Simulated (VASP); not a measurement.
All values below come from PBEsol GGA, VASP's PBE PAW potentials (set 64) (plane waves; VASP 6.6.1).

VASP input:

### INCAR
```
! general
SYSTEM =MoSe2
PREC   =Accurate
ENCUT  =520   ! plane-wave cut-off (eV)
LREAL  =F   ! projection in real space or not
LASPH  =T   ! aspherical one-centre terms
ICHARG =11   ! fixed density

! electronic loop
EDIFF  =1E-7   ! SCF stop (eV)
NELM   =100
ALGO   =Normal   ! blocked Davidson
LMAXMIX=4   ! l cut-off of mixed one-centre charges

! smearing
ISMEAR =0   ! Gaussian
SIGMA  =0.05   ! width (eV)

! functional
GGA    =PS   ! PBEsol

! output
LWAVE  =F
LCHARG =F
LORBIT =11   ! lm-projected
```

### KPOINTS
```
k-points along high-symmetry lines
10
Line-mode
Reciprocal
  0.000000   0.000000   0.000000 ! GAMMA
 -0.000000   0.500000   0.000000 ! M

 -0.000000   0.500000   0.000000 ! M
 -0.333333   0.666667   0.000000 ! K

 -0.333333   0.666667   0.000000 ! K
  0.000000   0.000000   0.000000 ! GAMMA

  0.000000   0.000000   0.000000 ! GAMMA
  0.000000   0.000000   0.500000 ! A

  0.000000   0.000000   0.500000 ! A
 -0.000000   0.500000   0.500000 ! L

 -0.000000   0.500000   0.500000 ! L
 -0.333333   0.666667   0.500000 ! H

 -0.333333   0.666667   0.500000 ! H
  0.000000   0.000000   0.500000 ! A

 -0.000000   0.500000   0.500000 ! L
 -0.000000   0.500000   0.000000 ! M

 -0.333333   0.666667   0.500000 ! H
 -0.333333   0.666667   0.000000 ! K
```

**POSCAR**
```
MoSe2
3.2734540
  0.4999999090  -0.8660253729   0.0000000000
  0.4999999090   0.8660253729   0.0000000000
  0.0000000000   0.0000000000   4.0074389972
Mo Se
2 4
Cart
  0.4999999090   0.2886757016   1.0018597493
  0.4999999090  -0.2886757016   3.0055792479
  0.4999999090   0.2886757016   3.5143041444
  0.4999999090  -0.2886757016   1.5105846458
  0.4999999090  -0.2886757016   0.4931348528
  0.4999999090   0.2886757016   2.4968543514
```

POTCAR, in this order: Mo_sv Se (PBE.64 set). Program: vasp_std. Read from the step before: CHGCAR.

The run wrote:

### OUTCAR
```
 ion  position               nearest neighbor table
   1  0.333  0.667  0.250-   4 2.52   5 2.52   4 2.52   5 2.52   4 2.52   5 2.52
   2  0.667  0.333  0.750-   3 2.52   6 2.52   3 2.52   6 2.52   3 2.52   6 2.52
   3  0.333  0.667  0.877-   2 2.52   2 2.52   2 2.52
   4  0.667  0.333  0.377-   1 2.52   1 2.52   1 2.52
   5  0.667  0.333  0.123-   1 2.52   1 2.52   1 2.52
   6  0.333  0.667  0.623-   2 2.52   2 2.52   2 2.52
  LATTYP: Found a hexagonal cell.
 ALAT       =     3.2734537634
 C/A-ratio  =     4.0074392868
 Subroutine PRICEL returns:
 Original cell was already a primitive cell.
 Subroutine GETGRP returns: Found 24 space group operations
The static configuration has the point symmetry D_3d.
 The point group associated with its full space group is D_6h.
The dynamic configuration has the point symmetry D_3d.
 Subroutine INISYM returns: Found 24 space group operations
   k-points           NKPTS =     90   k-points in BZ     NKDIM =     90   number of bands    NBANDS=     31
   number of dos      NEDOS =    301   number of ions     NIONS =      6
   total plane-waves  NPLWV =  56448
   dimension x,y,z NGX =    24 NGY =   24 NGZ =   98
   dimension x,y,z NGXF=    48 NGYF=   48 NGZF=  196
   ions per type =               2   4
   PREC   = accura    normal or accurate (medium, high low for compatibility)
   ISTART =      0    job   : 0-new  1-cont  2-samecut
...
```

OSZICAR:
```
       N       E                     dE             d eps       ncg     rms          rms(c)
DAV:   1     0.442920845568E+03    0.44292E+03   -0.29323E+04  6332   0.156E+03
DAV:   2    -0.176482467944E+02   -0.46057E+03   -0.45083E+03  6981   0.385E+02
DAV:   3    -0.417573624144E+02   -0.24109E+02   -0.23701E+02  7117   0.738E+01
DAV:   4    -0.423299079923E+02   -0.57255E+00   -0.57079E+00  6742   0.106E+01
DAV:   5    -0.423463318354E+02   -0.16424E-01   -0.16417E-01  7614   0.152E+00
DAV:   6    -0.423466136980E+02   -0.28186E-03   -0.28179E-03  6760   0.192E-01
DAV:   7    -0.423466225490E+02   -0.88510E-05   -0.88501E-05  7666   0.274E-02
DAV:   8    -0.423466227210E+02   -0.17200E-06   -0.17182E-06  6046   0.379E-03
DAV:   9    -0.423466227272E+02   -0.61846E-08   -0.60653E-08  4662   0.707E-04
   1 F= -.42346623E+02 E0= -.42346623E+02  d E =-.151499E-10
```

### OUTCAR
```
 val. band max:        6.1777177777   @ k =  -0.0000   0.0000   0.0000

 cond. band min:       7.0513595999   @ k =  -0.1852   0.3704   0.0000



 k-point     1 :       0.0000    0.0000    0.0000
  band No.  band energies     occupation
      1     -54.8270      2.00000
      2     -54.8269      2.00000
      3     -29.0370      2.00000
      4     -29.0369      2.00000
      5     -28.8261      2.00000
      6     -28.8261      2.00000
      7     -28.8261      2.00000
      8     -28.8261      2.00000
      9      -8.6268      2.00000
     10      -8.3821      2.00000
     11      -7.6503      2.00000
     12      -7.2782      2.00000
     13      -0.2358      2.00000
     14       0.7903      2.00000
     15       2.8646      2.00000
     16       3.7091      2.00000
     17       3.7091      2.00000
     18       3.7214      2.00000
     19       3.7214      2.00000
     20       4.7193      2.00000
     21       4.7194      2.00000
     22       4.7567      2.00000
     23       4.7567      2.00000
     24       5.0917      2.00000
     25       5.2927      2.00000
     26       6.1777      2.00000
     27       8.7972      0.00000
     28       8.8266      0.00000
     29       8.8550      0.00000
     30       8.9143      0.00000
     31       8.9999      0.00000

 k-point     2 :       0.0000    0.0556    0.0000
  band No.  band energies     occupation
      1     -54.8262      2.00000
      2     -54.8262      2.00000
      3     -29.0352      2.00000
      4     -29.0351      2.00000
      5     -28.8348      2.00000
      6     -28.8348      2.00000
      7     -28.8281      2.00000
      8     -28.8281      2.00000
      9      -8.5821      2.00000
     10      -8.3381      2.00000
     11      -7.6239      2.00000
     12      -7.2560      2.00000
     13      -0.1810      2.00000
     14       0.8446      2.00000
     15       2.8108      2.00000
     16       3.5901      2.00000
     17       3.6066      2.00000
     18       3.7528      2.00000
...
```

The density is held fixed in this step, so its total energy and stress have no physical meaning. Without a dispersion term in the relaxation, distances and binding between the weakly bound layers, chains or molecules are unreliable, and so is what depends on them.

The compound is MoSe2 in the 2H layered structure. It was relaxed first.
